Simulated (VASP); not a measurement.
Here is a VASP 6.6.1 calculation.

File INCAR:

```
SYSTEM = I2ClO2
PREC = Accurate
ENCUT = 520
EDIFF = 1E-6
ISMEAR = -1
SIGMA = 0.05
LREAL = .FALSE.
LASPH = .TRUE.
NELM = 60
ALGO = Normal
ISIF = 2
LWAVE = .FALSE.
LCHARG = .FALSE.
GGA = PE
NBANDS = 24
```

The input KPOINTS:

```
Automatic mesh
0
G
  4 4 2
  0 0 0
```

Contents of POSCAR:

```
I2ClO2
1.0
    4.1040160000     -0.0016760000     -0.0117890000
   -0.0014530000      3.3387410000      0.0271920000
   -0.0234340000      0.0623650000      8.1628030000
I O Cl
2 2 1
Direct
    0.0187165811      0.5170678566      0.1184112296
    0.5071630739      0.9894024491      0.8612600493
    1.0156501043      0.9475521173      0.9854265333
    0.5069844668      0.4936900761      0.0504835679
    0.5279299512      0.5490800084      0.6435159813
```

Potentials or basis: VASP PAW PBE potentials, release 64 (I, O, Cl).

Command:

```bash
$ cat potpaw_PBE.64/I/POTCAR potpaw_PBE.64/O/POTCAR potpaw_PBE.64/Cl/POTCAR > POTCAR
$ mpirun -np 1 vasp_std > vasp.out
```

Q: Predict the pressure.

A: 33.6 GPa.

Q: Predict the band gap on the k mesh.

A: None (metal or under the smearing width).

Forces in eV/Å, atoms in the order of the input:
```
I   -0.143 -0.789  6.970
I   -0.302  1.359 -2.177
O    0.060  0.557 -1.551
O    0.102 -1.327  0.583
Cl   0.283  0.200 -3.824
```

Caveat: the k mesh is coarse (spacing up to 0.47 Å⁻¹), so the values aren't converged; the pressure on the cell as given is tens of GPa; an odd number of electrons without spin polarisation forces a metal; a magnetic or distorted state may lie lower. The run has no spin-orbit coupling, so splittings on I are missing.

The PBE single point behind this (5 atoms in its input) took 27 s (wall time) on one MPI rank of Intel Xeon 6975P-C (Granite Rapids). The host was shared with other jobs.
